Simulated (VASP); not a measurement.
## LuAs in VASP 6.6.1, single-point calculation

INCAR

```
LREAL = .FALSE.
EDIFF = 1E-7
LCHARG = .FALSE.
GGA = PE
NBANDS = 14
NELM = 77
PREC = Accurate
SIGMA = 0.02
ALGO = All
NSW = 0
IBRION = -1
ISMEAR = -1
LASPH = .TRUE.
ENCUT = 520
LWAVE = .FALSE.
ISIF = 2
```

KPOINTS

```
KPOINTS created by Atomic Simulation Environment
0
Gamma
8 8 8
0 0 0
```

POSCAR

```
Lu As
 1.0000000000000000
     0.0000000000000000    3.0414704692000001    3.0414704692000001
     3.0414704692000001    0.0000000000000000    3.0414704692000001
     3.0414704692000001    3.0414704692000001    0.0000000000000000
 Lu  As
   1   1
Cartesian
  0.0000000000000000  0.0000000000000000  0.0000000000000000
  1.5207352346000000  1.5207352346000000  1.5207352346000000
```

The recommended PBE PAW datasets give the neutral cell 14 valence electrons.

Command

```
mpirun -np 1 vasp_std
```

OSZICAR

```
N       E                     dE             d eps       ncg     rms           ort
DAV:   1     0.436378319509E+02    0.43638E+02   -0.65168E+03   406   0.114E+03
DAV:   2    -0.936175758279E+01   -0.53000E+02   -0.49403E+02   406   0.372E+02
DAV:   3    -0.115002149672E+02   -0.21385E+01   -0.21298E+01   406   0.518E+01
DAV:   4    -0.115152335416E+02   -0.15019E-01   -0.15010E-01   406   0.313E+00
DAV:   5    -0.115154690475E+02   -0.23551E-03   -0.23547E-03   406   0.368E-01
SDA:   6    -0.100258005624E+02    0.14897E+01   -0.23547E-03   406   0.325E+01   0.000E+00
CGA:   7    -0.102161625564E+02   -0.19036E+00   -0.19036E+00   406   0.478E+01  -0.108E-02
CGA:   8    -0.107518791782E+02   -0.53572E+00   -0.53147E+00   406   0.215E+01   0.178E-01
CGA:   9    -0.107943540069E+02   -0.42475E-01   -0.42502E-01   406   0.126E+00   0.525E-02
CGA:  10    -0.108081412639E+02   -0.13787E-01   -0.13866E-01   406   0.349E+00   0.835E-03
...
CGA:  25    -0.108507224022E+02   -0.24712E-05   -0.23982E-05   406   0.116E-04   0.462E-06
CGA:  26    -0.108507243124E+02   -0.19101E-05   -0.19105E-05   406   0.335E-05   0.713E-06
CGA:  27    -0.108507247900E+02   -0.47758E-06   -0.48282E-06   406   0.174E-05   0.381E-06
CGA:  28    -0.108507251049E+02   -0.31493E-06   -0.31157E-06   406   0.161E-05   0.346E-06
SDA:  29    -0.108507255482E+02   -0.44335E-06   -0.41558E-06   406   0.157E-05   0.458E-06
CGA:  30    -0.108507257519E+02   -0.20367E-06   -0.20496E-06   406   0.415E-06   0.307E-07
CGA:  31    -0.108507259111E+02   -0.15923E-06   -0.14199E-06   406   0.547E-06   0.973E-07
CGA:  32    -0.108507261415E+02   -0.23039E-06   -0.21742E-06   406   0.173E-06   0.815E-07
CGA:  33    -0.108507261931E+02   -0.51549E-07   -0.50873E-07   406   0.109E-06   0.131E-07
   1 F= -.10850726E+02 E0= -.10850726E+02  d E =-.117764E-11
```

Standard output (part)

```
POSCAR found type information on POSCAR LuAs
 POSCAR found :  2 types and       2 ions
 LDA part: xc-table for (Slater+PW92), standard interpolation
 POSCAR, INCAR and KPOINTS ok, starting setup
 WAVECAR not read
 entering main loop
 gam= 0.000 g(H,U,f)=  0.234E+01 0.910E+00 0.296E-13 ort(H,U,f) = 0.000E+00 0.000E+00 0.000E+00
 gam= 0.000 trial= 0.400  step=  0.1138 mean=  0.4000
  continued last = 0.119  step=  0.1164 harm=  0.1170 4th-ord=  0.1164
  energies along line   0.13008E-03  -0.13008E-03   0.98467E+00  -0.19029E+00
 gam= 1.469 g(H,U,f)=  0.417E+01 0.603E+00 0.256E-13 ort(H,U,f) =-0.751E+00 0.750E+00 0.324E-13
 gam= 1.469 trial= 0.372  step=  0.2226 mean=  0.3716
 gam= 0.451 g(H,U,f)=  0.212E+01 0.356E-01 0.193E-13 ort(H,U,f) =-0.413E+00 0.431E+00 0.217E-12
 gam= 0.451 trial= 0.357  step=  0.0397 mean=  0.3567
  continued last = 0.106  step=  0.0394 harm=  0.0394 4th-ord=  0.0394
  steps along line     -0.35674E-04   0.35674E-04   0.35674E+00   0.10570E+00
  energies along line   0.77063E-04  -0.77063E-04   0.26922E+01   0.77784E-01
 gam= 0.059 g(H,U,f)=  0.107E+00 0.192E-01 0.903E-12 ort(H,U,f) =-0.163E+00 0.169E+00 0.702E-11
 gam= 0.059 trial= 0.325  step=  0.2194 mean=  0.3250
 gam= 2.771 g(H,U,f)=  0.336E+00 0.129E-01 0.282E-11 ort(H,U,f) =-0.230E-01 0.239E-01 0.511E-11
 gam= 2.771 trial= 0.314  step=  0.1739 mean=  0.3144
 gam= 0.397 g(H,U,f)=  0.137E+00 0.143E-02 0.351E-14 ort(H,U,f) =-0.227E-01 0.245E-01 0.559E-13
...
```

From OUTCAR

```
k-points           NKPTS =     29   k-points in BZ     NKDIM =     29   number of bands    NBANDS=     14

   NELECT =      14.0000    total number of electrons

   dimension x,y,z NGX =    32 NGY =   32 NGZ =   32
   dimension x,y,z NGXF=    64 NGYF=   64 NGZF=   64

  energy-cutoff  :      520.00
  volume of cell :       56.27
      direct lattice vectors                 reciprocal lattice vectors
     0.000000000  3.041470469  3.041470469    -0.164394166  0.164394166  0.164394166
     3.041470469  0.000000000  3.041470469     0.164394166 -0.164394166  0.164394166
     3.041470469  3.041470469  0.000000000     0.164394166  0.164394166 -0.164394166

 k-points in reciprocal lattice and weights: KPOINTS created by Atomic Simulation Env
   0.00000000  0.00000000  0.00000000       0.002
   0.12500000  0.00000000  0.00000000       0.016
   0.25000000  0.00000000  0.00000000       0.016
   0.37500000  0.00000000  0.00000000       0.016
   0.50000000  0.00000000  0.00000000       0.008
   0.12500000  0.12500000  0.00000000       0.012
   0.25000000  0.12500000  0.00000000       0.047
   0.37500000  0.12500000  0.00000000       0.047
   ...

 E-fermi :   1.9990

 k-point     1 :       0.0000    0.0000    0.0000
  band No.  band energies     occupation
      1     -24.1098      2.00000
      2     -24.1098      2.00000
      3     -24.1098      2.00000
      4      -8.2567      2.00000
      5       0.6860      2.00000
      6       0.6860      2.00000
      7       0.6860      2.00000
      8       4.4597      0.00000
      9       5.3767      0.00000
     10       5.3767      0.00000
     11       9.6577      0.00000
     12       9.6972      0.00000
     13       9.6290      0.00000
     14      12.6224      0.00000

 k-point     2 :       0.1250    0.0000    0.0000
  band No.  band energies     occupation
      1     -24.1217      2.00000
      2     -24.1115      2.00000
      3     -24.1115      2.00000
      4      -8.1365      2.00000
      5       0.2977      2.00000
      6       0.7483      2.00000
      7       0.7483      2.00000
      8       5.1398      0.00000
      9       5.2508      0.00000
     10       5.2508      0.00000
     11       9.0012      0.00000
     12      10.3645      0.00000
     13      10.5908      0.00000
     14      10.5853      0.00000

 k-point     3 :       0.2500    0.0000    0.0000
  band No.  band energies     occupation
      1     -24.1500      2.00000
      2     -24.1156      2.00000
      3     -24.1156      2.00000
      4      -7.8335      2.00000
      5      -0.3302      2.00000
      6       0.8821      2.00000
      7       0.8821      2.00000
      8       5.1646      0.00000
      9       5.1646      0.00000
     10       6.2256      0.00000
     11       7.6574      0.00000
     12       9.6741      0.00000
     13       9.6891      0.00000
     14       9.4759      0.00000

 k-point     4 :       0.3750    0.0000    0.0000
  band No.  band energies     occupation
      1     -24.1781      2.00000
      2     -24.1197      2.00000
      3     -24.1197      2.00000
      4      -7.5101      2.00000
      5      -0.7404      2.00000
      6       0.9841      2.00000
      7       0.9841      2.00000
      8       5.4472      0.00000
      9       5.4472      0.00000
     10       5.7169      0.00000
     11       7.1140      0.00000
     12       8.1857      0.00000
     13       8.1857      0.00000
     14      11.4324      0.00000

 ...

  Total        3.0458749      3.0458749      3.0458749      0.0000000      0.0000000      0.0000000
  in kB       86.7245066     86.7245066     86.7245066      0.0000000      0.0000000      0.0000000
  external PRESSURE =      86.7245066 kB  Pullay stress =       0.0000000 kB

 POSITION                                       TOTAL-FORCE (eV/Angst)
 -----------------------------------------------------------------------------------
      0.00000      0.00000      0.00000        -0.000000     -0.000000     -0.000000
      1.52074      1.52074      1.52074         0.000000      0.000000      0.000000
 -----------------------------------------------------------------------------------
    total drift:                               -0.000000     -0.000000     -0.000000

  FREE ENERGIE OF THE ION-ELECTRON SYSTEM (eV)
  ---------------------------------------------------
  free  energy   TOTEN  =       -10.8507261931 eV

  energy  without entropy=      -10.8507261931  energy(sigma->0) =      -10.85072619
```

It converged. Results: gap between bands v and c on the k mesh 1.50 eV; least direct gap on the k mesh 1.50 eV; pressure 8.7 GPa. Band v is the last that the valence electrons fill when counted band by band, and c is the next.

On sound settings PBE gives a gap of 1.50 eV on its mesh and a pressure of 8.7 GPa for the intended cell.

The run took about 51 s on one core of a shared host (Intel Xeon Platinum 8488C) and held 0.21 GiB at most.
